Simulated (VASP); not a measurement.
**FeSi: input slips in a phonon run and what they do**

Some phonon runs on FeSi get a fault in the input on purpose. Which of them show, and how? The starting structure is a cell with measured lattice constants from the literature and the atomic positions of a computed structure of the Materials Project.

Program: VASP 6.6.1. Level of theory: Kohn-Sham DFT with plane waves and PAW; LDA+U (Fe d 5.3 eV). Results are calculated unless marked as measured.

**1. Set-up**

The structure is cubic, space group P2_13 (No. 198). Conventional cell: a = 4.486 Å, b = 4.486 Å, c = 4.486 Å, α = 90.00°, β = 90.00°, γ = 90.00°. Nearest to Fe lie 7 Si at 2.30 to 2.52 Å. Nearest to Si lie 7 Fe at 2.30 to 2.52 Å. Farther neighbours are not listed.

Structure file:

```xyz
8
Lattice="4.4860 0.0000 0.0000 0.0000 4.4860 0.0000 0.0000 0.0000 4.4860" Properties=species:S:1:pos:R:3 pbc="T T T"
Fe    0.6142    0.6142    0.6142
Fe    1.6288    3.8718    2.8572
Fe    2.8572    1.6288    3.8718
Fe    3.8718    2.8572    1.6288
Si    3.7741    3.7741    3.7741
Si    2.9549    0.7119    1.5311
Si    1.5311    2.9549    0.7119
Si    0.7119    1.5311    2.9549
```

**2. Reference modes**

The cell comes from a relaxation at this level, not shown (91.63 Å³).

Input file INCAR:

```
SYSTEM = FeSi
PREC = Accurate
ENCUT = 450
EDIFF = 1E-08
NELM = 100
ISMEAR = 0
SIGMA = 0.05
LREAL = .FALSE.
ALGO = Normal
GGA = CA
NBANDS = 43
ISPIN = 2
MAGMOM = 3 3 3 3 0 0 0 0
LDAU = .TRUE.
LDAUTYPE = 2
LDAUL = 2 -1
LDAUU = 5.3 0
LDAUJ = 0 0
LDAUPRINT = 1
LASPH = .TRUE.
LMAXMIX = 4
LORBIT = 11
LWAVE = .FALSE.
LCHARG = .FALSE.
KPAR = 8
IBRION = 6
NFREE = 2
POTIM = 0.015
NSW = 1
ISIF = 2
```

Input file POSCAR:

```
FeSi
1.0
    4.5082783443      0.0000000000      0.0000000000
    0.0000000000      4.5082783443      0.0000000000
    0.0000000000      0.0000000000      4.5082783443
Fe Si
4 4
Direct
    0.1342328091      0.1342328091      0.1342328091
    0.3657671909      0.8657671909      0.6342328091
    0.6342328091      0.3657671909      0.8657671909
    0.8657671909      0.6342328091      0.3657671909
    0.8475937112      0.8475937112      0.8475937112
    0.6524062888      0.1524062888      0.3475937112
    0.3475937112      0.6524062888      0.1524062888
    0.1524062888      0.3475937112      0.6524062888
```

Input file KPOINTS:

```
Automatic mesh
0
Gamma
6 6 6
0 0 0
```

PAW data sets: Fe and Si (LDA family, release 64).

On the command line:

```console
> mpirun -np 8 vasp_std
```

Log:

```text
[banner, memory and clock lines left out]
running    8 mpi-ranks, on    1 nodes
 distrk:  each k-point on    1 cores,    8 groups
 distr:  one band on    1 cores,    1 groups

 POSCAR found type information on POSCAR FeSi
 POSCAR found :  2 types and       8 ions
|                                                                             |
|           W    W    AA    RRRRR   N    N  II  N    N   GGGG   !!!           |
|           W    W   A  A   R    R  NN   N  II  NN   N  G    G  !!!           |
|           W    W  A    A  R    R  N N  N  II  N N  N  G       !!!           |
|           W WW W  AAAAAA  RRRRR   N  N N  II  N  N N  G  GGG   !            |
|           WW  WW  A    A  R   R   N   NN  II  N   NN  G    G                |
|           W    W  A    A  R    R  N    N  II  N    N   GGGG   !!!           |
|                                                                             |
|     For optimal performance we recommend to set                             |
|       NCORE = 2 up to number-of-cores-per-socket                            |
|     NCORE specifies how many cores store one orbital (NPAR=cpu/NCORE).      |
|     This setting can greatly improve the performance of VASP for DFT.       |
|     The default, NCORE=1 might be grossly inefficient on modern             |
|     multi-core architectures or massively parallel machines. Do your        |
|     Unfortunately you need to use the default for GW and RPA                |
|     calculations (for HF NCORE is supported but not extensively tested      |
|     yet).                                                                   |
|                                                                             |

 LDA part: xc-table for (Slater(with rela. corr.)+CA(PZ))
 , standard interpolation
 POSCAR, INCAR and KPOINTS ok, starting setup
 FFT: planning ... GRIDC
 FFT: planning ... GRID_SOFT
 FFT: planning ... GRID
 WAVECAR not read
 entering main loop
       N       E                     dE             d eps       ncg     rms          rms(c)
DAV:   1     0.336966558140E+03    0.33697E+03   -0.17557E+04  4128   0.114E+03
DAV:   2    -0.186977531150E+02   -0.35566E+03   -0.33214E+03  4137   0.284E+02
DAV:   3    -0.492034398849E+02   -0.30506E+02   -0.28710E+02  4682   0.102E+02
DAV:   4    -0.502075845872E+02   -0.10041E+01   -0.99572E+00  5647   0.181E+01
DAV:   5    -0.502292285710E+02   -0.21644E-01   -0.21632E-01  5415   0.244E+00    0.331E+01
DAV:   6    -0.505225464818E+02   -0.29332E+00   -0.48345E+01  5120   0.104E+02    0.226E+01
DAV:   7    -0.454224558224E+02    0.51001E+01   -0.20084E+01  4840   0.695E+01    0.112E+01
DAV:   8    -0.455809116153E+02   -0.15846E+00   -0.13738E+00  5498   0.616E+00    0.522E+00
DAV:   9    -0.455801168254E+02    0.79479E-03   -0.26660E-01  6135   0.509E+00    0.168E+00
DAV:  10    -0.456299638723E+02   -0.49847E-01   -0.14707E-01  6109   0.254E+00    0.931E-01
DAV:  11    -0.456623400037E+02   -0.32376E-01   -0.60402E-02  6127   0.118E+00    0.750E-01
DAV:  12    -0.456922595732E+02   -0.29920E-01   -0.47537E-02  6373   0.109E+00    0.673E-01
DAV:  13    -0.457249638895E+02   -0.32704E-01   -0.56214E-02  6831   0.128E+00    0.559E-01
DAV:  14    -0.457763400952E+02   -0.51376E-01   -0.33804E-01  6699   0.343E+00    0.474E-01
[...]
DAV:  19    -0.457846573451E+02   -0.11028E-04   -0.65802E-05  5196   0.651E-02    0.175E-02
DAV:  20    -0.457846590940E+02   -0.17489E-05   -0.37345E-06  4902   0.211E-02    0.652E-03
DAV:  21    -0.457846603181E+02   -0.12241E-05   -0.54525E-06  6886   0.169E-02    0.255E-03
DAV:  22    -0.457846605376E+02   -0.21951E-06   -0.99160E-07  5759   0.714E-03    0.168E-03
DAV:  23    -0.457846606351E+02   -0.97552E-07   -0.25447E-07  5108   0.484E-03    0.666E-04
DAV:  24    -0.457846606508E+02   -0.15649E-07   -0.73329E-08  3891   0.184E-03    0.615E-04
DAV:  25    -0.457846606609E+02   -0.10086E-07   -0.18658E-08  2717   0.106E-03    0.347E-04
DAV:  26    -0.457846606708E+02   -0.99240E-08   -0.48691E-08  2711   0.165E-03
   1 F= -.45784661E+02 E0= -.45784169E+02  d E =-.982566E-03  mag=     8.2440
[...]
2 F= -.45783524E+02 E0= -.45783024E+02  d E =-.998556E-03  mag=     8.2434
[...]
3 F= -.45783493E+02 E0= -.45783004E+02  d E =-.978821E-03  mag=     8.2438
[...]
4 F= -.45783383E+02 E0= -.45782886E+02  d E =-.994628E-03  mag=     8.2421
 Finite differences progress:
  Degree of freedom:   2/  2
  Displacement:        1/  2
  Total:               3/  4
 bond charge predicted
       N       E                     dE             d eps       ncg     rms          rms(c)
DAV:   1    -0.457831801119E+02    0.20309E-03   -0.14654E-01 21391   0.163E+00    0.244E-01
DAV:   2    -0.457850223442E+02   -0.18422E-02   -0.15927E-02 30160   0.198E+00    0.431E-01
DAV:   3    -0.457841161552E+02    0.90619E-03   -0.41168E-03 24760   0.141E+00    0.120E-01
DAV:   4    -0.457842077576E+02   -0.91602E-04   -0.88568E-04 29324   0.285E-01    0.630E-02
DAV:   5    -0.457843000827E+02   -0.92325E-04   -0.29271E-04 29762   0.114E-01    0.402E-02
DAV:   6    -0.457843880718E+02   -0.87989E-04   -0.19154E-04 27506   0.104E-01    0.376E-02
DAV:   7    -0.457844394809E+02   -0.51409E-04   -0.91597E-05 27526   0.922E-02    0.313E-02
DAV:   8    -0.457845601799E+02   -0.12070E-03   -0.35323E-04 32178   0.795E-02    0.298E-02
DAV:   9    -0.457846238988E+02   -0.63719E-04   -0.10894E-04 30762   0.427E-02    0.299E-02
DAV:  10    -0.457846212540E+02    0.26449E-05   -0.39112E-06 21430   0.165E-02    0.299E-02
DAV:  11    -0.457846210840E+02    0.16991E-06   -0.91204E-08 22027   0.186E-03    0.300E-02
DAV:  12    -0.457846216900E+02   -0.60597E-06   -0.56052E-07 30047   0.727E-03    0.313E-02
DAV:  13    -0.457847601260E+02   -0.13844E-03   -0.44970E-04 28496   0.871E-02    0.989E-02
DAV:  14    -0.457849363358E+02   -0.17621E-03   -0.85633E-04 29182   0.130E-01    0.171E-01
[...]
DAV:  81    -0.457833934133E+02    0.23972E-05   -0.26020E-05 32016   0.190E-02    0.102E-02
DAV:  82    -0.457833911927E+02    0.22206E-05   -0.32710E-05 31676   0.215E-02    0.873E-03
DAV:  83    -0.457833900011E+02    0.11916E-05   -0.14931E-05 32789   0.148E-02    0.758E-03
DAV:  84    -0.457833886617E+02    0.13394E-05   -0.23951E-05 30439   0.185E-02    0.646E-03
DAV:  85    -0.457833885569E+02    0.10485E-06   -0.18292E-06 28062   0.653E-03    0.570E-03
DAV:  86    -0.457833885481E+02    0.87593E-08   -0.10920E-07 16522   0.179E-03    0.548E-03
DAV:  87    -0.457833883511E+02    0.19701E-06   -0.95000E-07 22302   0.350E-03    0.513E-03
DAV:  88    -0.457833883543E+02   -0.32460E-08   -0.39639E-08 15723   0.110E-03
   5 F= -.45783388E+02 E0= -.45782873E+02  d E =-.103119E-02  mag=     8.2410
 Finite differences progress:
  Degree of freedom:   2/  2
  Displacement:        2/  2
  Total:               4/  4
```

It took 17 min on 8 MPI ranks of Intel Xeon Platinum 8488C (Sapphire Rapids), shared host; peak memory 7 GiB.

Lines that name or quote the potential files are left out of all logs, and their timing lines are given in words.

[end of part 1 of 3]

[Lines on the potential files, build, host, timing and source positions are cut from VASP's logs without a mark.]

[Logs are printed without paths, hosts, clocks, repeated set-up lines and the standing remarks that a program may print on its own settings, such as how far it seeks lower states.]

[Hosts, paths, dates, database ids (printed as entryN), source tags and the programs' standing remarks are cut or masked in the printed files.]
